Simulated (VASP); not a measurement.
Here is the system:

```xyz
6
Lattice="5.1986 0.1294 -0.0922 1.3807 7.5928 -0.0785 2.2637 0.9756 7.1586" Properties=species:S:1:pos:R:3 pbc="T T T"
P      5.4018     1.9960     6.8570
P      3.4411     6.7019     0.1309
I      4.1363     2.3909     4.7503
I      4.7067     6.3070     2.2376
I      1.8809     2.4140     1.3344
I      6.9620     6.2839     5.6535
```

All values below come from PBE GGA, VASP's PBE PAW potentials (set 64) (plane waves; VASP). Run with 400 eV cut-off, 4×3×3 Γ-centred mesh, Gaussian smearing of 0.050 eV, potentials P I.

Without a dispersion term in the relaxation, distances and binding between the weakly bound layers, chains or molecules are unreliable, and so is what depends on them.

### Question
Estimate the energy per atom (σ→0).

### Answer

The energy per atom (σ→0) is -2.881 eV/atom.

The structure comes from a measured PI2 entry of the Crystallography Open Database, whose conditions weren't checked. It was relaxed first, which changed the volume by +30 %. The start is the result of an earlier pass.
